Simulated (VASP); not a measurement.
Crystal: ZrCu2.

```
Zr Cu
1.0
     0.00000    2.69844    2.69844
     2.69844    0.00000    2.69844
     2.69844    2.69844    0.00000
Zr Cu
1 2
Direct
  0.00000 0.00000 0.00000
  0.75000 0.75000 0.75000
  0.50000 0.50000 0.50000
```

The cell was built by a generator and needn't be a form met in nature.

- Program: VASP 6.6.1
- Task: relaxation of cell and atoms
- Functional: PBE
- Potentials or basis: VASP PAW PBE potentials, release 64 (Zr_sv, Cu)
- Cutoff: 600 eV
- k mesh: 9 × 9 × 9
- Occupations: methfessel-paxton, width 0.2 eV
- Spin: no spin polarisation

At the start: pressure 60.0 GPa; volume 13.10 Å³/atom.

Q: How do energy, volume and symmetry change on relaxing?

A: Over 5 steps the energy falls by 646.7 meV/atom and the volume is 17.58 Å³/atom (+34.2 %); space group F-43m (No. 216, to 0.05 Å).

The path:
```csv
step,energy change (eV),largest force (eV/Å),pressure (GPa),volume (Å³)
1,0.0000,0.0000,60.01,39.30
2,-0.3917,0.0000,-16.70,74.33
3,-1.9363,0.0000,-1.58,53.60
4,-1.9398,0.0000,-0.50,53.05
5,-1.9402,0.0000,0.10,52.75
```

Final structure:
```
CELL_PARAMETERS angstrom
0.00000 2.97665 2.97665
2.97665 0.00000 2.97665
2.97665 2.97665 0.00000
ATOMIC_POSITIONS crystal
Zr 0.00000 0.00000 0.00000
Cu 0.75000 0.75000 0.75000
Cu 0.50000 0.50000 0.50000
```

Caveat: the volume moved by over 15 % at a fixed basis, so the end points are rough.

Run time: the PBE cell relaxation behind this (3 atoms in its input) took 2.2 min of wall time on one MPI rank of Intel Xeon Platinum 8559C (Emerald Rapids). Launch command: `mpirun -np 1 vasp_std > vasp.out`. The host was shared, so the time is rough.
